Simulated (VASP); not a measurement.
Output of a VASP run:

File OSZICAR:
```
...
DAV:   3    -0.884332580553E+02   -0.16057E+03   -0.15399E+03  2728   0.223E+02
DAV:   4    -0.100601382701E+03   -0.12168E+02   -0.12059E+02  2784   0.700E+01
DAV:   5    -0.100970030168E+03   -0.36865E+00   -0.36808E+00  2736   0.128E+01    0.137E+01
DAV:   6    -0.967634279031E+02    0.42066E+01   -0.25294E+00  3232   0.115E+01    0.104E+01
DAV:   7    -0.863885377144E+02    0.10375E+02   -0.29675E+00  2784   0.683E+00    0.152E+00
DAV:   8    -0.894998288932E+02   -0.31113E+01   -0.21367E+00  2464   0.721E+00    0.116E+00
DAV:   9    -0.892650710903E+02    0.23476E+00   -0.23200E-01  2568   0.268E+00    0.708E-01
DAV:  10    -0.894644150787E+02   -0.19934E+00   -0.59075E-02  2560   0.118E+00    0.290E-01
DAV:  11    -0.895613330965E+02   -0.96918E-01   -0.56892E-02  2432   0.125E+00    0.199E-01
DAV:  12    -0.895646466788E+02   -0.33136E-02   -0.53332E-03  2656   0.560E-01    0.169E-01
DAV:  13    -0.895664011996E+02   -0.17545E-02   -0.67397E-03  2416   0.478E-01    0.545E-02
DAV:  14    -0.895690664576E+02   -0.26653E-02   -0.11576E-03  2560   0.201E-01    0.282E-02
DAV:  15    -0.895694710727E+02   -0.40462E-03   -0.18211E-04  2584   0.840E-02    0.171E-02
DAV:  16    -0.895699538393E+02   -0.48277E-03   -0.10853E-04  2512   0.639E-02    0.601E-03
DAV:  17    -0.895700260100E+02   -0.72171E-04   -0.31089E-05  2112   0.310E-02    0.418E-03
DAV:  18    -0.895700267674E+02   -0.75733E-06   -0.73380E-06  2192   0.163E-02
   1 F= -.89570027E+02 E0= -.89570027E+02  d E =-.895700E+02
       N       E                     dE             d eps       ncg     rms          rms(c)
DAV:   1    -0.895884176504E+02   -0.18392E-01   -0.43903E-01  3008   0.695E+00    0.939E-01
DAV:   2    -0.895749771830E+02    0.13440E-01   -0.45666E-02  2928   0.209E+00    0.454E-01
DAV:   3    -0.895708400382E+02    0.41371E-02   -0.10862E-02  3152   0.971E-01    0.115E-01
DAV:   4    -0.895703129391E+02    0.52710E-03   -0.16430E-03  2408   0.334E-01    0.565E-02
DAV:   5    -0.895703258504E+02   -0.12911E-04   -0.95835E-04  2360   0.165E-01    0.208E-02
DAV:   6    -0.895706809723E+02   -0.35512E-03   -0.30170E-04  2328   0.105E-01    0.152E-02
DAV:   7    -0.895706820341E+02   -0.10618E-05   -0.31219E-05  2560   0.353E-02    0.977E-03
DAV:   8    -0.895706964332E+02   -0.14399E-04   -0.10450E-05  2080   0.202E-02    0.207E-03
DAV:   9    -0.895706993595E+02   -0.29264E-05   -0.46486E-06  1848   0.118E-02    0.105E-03
DAV:  10    -0.895707005945E+02   -0.12350E-05   -0.48780E-07  1336   0.502E-03    0.421E-04
DAV:  11    -0.895707006746E+02   -0.80106E-07   -0.83823E-08  1232   0.235E-03
   2 F= -.89570701E+02 E0= -.89570701E+02  d E =-.673907E-03
       N       E                     dE             d eps       ncg     rms          rms(c)
DAV:   1    -0.895727268721E+02   -0.20263E-02   -0.46033E-02  3008   0.222E+00    0.308E-01
DAV:   2    -0.895713134842E+02    0.14134E-02   -0.47613E-03  2928   0.681E-01    0.148E-01
DAV:   3    -0.895709049583E+02    0.40853E-03   -0.11428E-03  3160   0.317E-01    0.382E-02
DAV:   4    -0.895708517008E+02    0.53258E-04   -0.17448E-04  2392   0.109E-01    0.185E-02
DAV:   5    -0.895708559039E+02   -0.42031E-05   -0.10176E-04  2336   0.537E-02    0.687E-03
DAV:   6    -0.895708917366E+02   -0.35833E-04   -0.30937E-05  1984   0.337E-02    0.511E-03
DAV:   7    -0.895708896402E+02    0.20964E-05   -0.38397E-06  1976   0.119E-02    0.311E-03
DAV:   8    -0.895708900173E+02   -0.37707E-06   -0.14539E-06  1616   0.769E-03
   3 F= -.89570890E+02 E0= -.89570890E+02  d E =-.863250E-03
```

File OUTCAR:
```
------------------------ aborting loop because EDIFF is reached ----------------------------------------
  FORCE on cell =-STRESS in cart. coord.  units (eV):
  Direction    XX          YY          ZZ          XY          YZ          ZX
  --------------------------------------------------------------------------------------
  Total        0.0178775     -0.0338018     -0.0081518     -0.0000000      0.0000000      0.0000000
  in kB        0.1631043     -0.3083879     -0.0743721     -0.0000000      0.0000000      0.0000000
  external PRESSURE =      -0.0732186 kB  Pullay stress =       0.0000000 kB
  volume of cell :      175.61
      direct lattice vectors                 reciprocal lattice vectors
     3.590147940 -0.000000000  0.000000000     0.278540054 -0.000000000  0.000000000
     0.000000000  4.517808040  0.000000000     0.000000000  0.221346279  0.000000000
     0.000000000  0.000000000 10.827106657     0.000000000  0.000000000  0.092360779
 POSITION                                       TOTAL-FORCE (eV/Angst)
 -----------------------------------------------------------------------------------
      0.89754      1.65620      4.02308        -0.000000     -0.011764      0.012621
      0.89754      0.60270      9.43663         0.000000      0.011764      0.012621
      2.69261      2.86161      6.80403         0.000000      0.011764     -0.012621
      2.69261      3.91510      1.39048        -0.000000     -0.011764     -0.012621
      0.89754      2.31661      1.68029         0.000000      0.013608     -0.009452
      0.89754      4.46011      7.09384        -0.000000     -0.013608     -0.009452
      2.69261      2.20120      9.14682        -0.000000     -0.013608      0.009452
      2.69261      0.05770      3.73326         0.000000      0.013608      0.009452
 -----------------------------------------------------------------------------------
    total drift:                               -0.000000      0.000000     -0.000000
  FREE ENERGIE OF THE ION-ELECTRON SYSTEM (eV)
  ---------------------------------------------------
  free  energy   TOTEN  =       -89.5708900173 eV

  energy  without entropy=      -89.5708900173  energy(sigma->0) =      -89.57089002

 reached required accuracy - stopping structural energy minimisation
```
(Selected blocks of OUTCAR.)

**POSCAR**
```
GeS
1
    3.5856971798    -0.0000000000     0.0000000000
    0.0000000000     4.5134339994     0.0000000000
    0.0000000000     0.0000000000    10.8103542244
Ge S
4 4
Direct
  0.2500000000   0.3665413069   0.3714138535
  0.2500000000   0.1334586931   0.8714138535
  0.7500000000   0.6334586931   0.6285861465
  0.7500000000   0.8665413069   0.1285861465
  0.2500000000   0.5128020881   0.1553062386
  0.2500000000   0.9871979119   0.6553062386
  0.7500000000   0.4871979119   0.8446937614
  0.7500000000   0.0128020881   0.3446937614
```

### Question
Write an INCAR and KPOINTS that could have produced this output.

### Answer
Several could match; the one computed here: the input of the run itself, r2SCAN meta-GGA, plane waves, VASP's PBE PAW potentials (set 64).

### INCAR
```
ALGO  =  Normal
EDIFF  =  1E-6
EDIFFG  =  -0.02
ENCUT  =  400
IBRION  =  2
ISIF  =  3
ISMEAR  =  0
LASPH  =  .TRUE.
LCHARG  =  .FALSE.
LMAXMIX  =  4
LMIXTAU  =  .TRUE.
LREAL  =  .FALSE.
LWAVE  =  .FALSE.
METAGGA  =  R2SCAN
NELM  =  100
NSW  =  60
PREC  =  Accurate
SIGMA  =  0.05
SYSTEM  =  GeS
```

File KPOINTS:
```
Automatic mesh
0
Gamma
6 5 2
0 0 0
```

POTCAR, in this order: Ge_d S (PBE.64 set). Program: vasp_std.

The compound is GeS in the sg62 structure. This run relaxes it. Symmetry was kept, so distortions that lower it aren't found. The start is the result of an earlier pass.
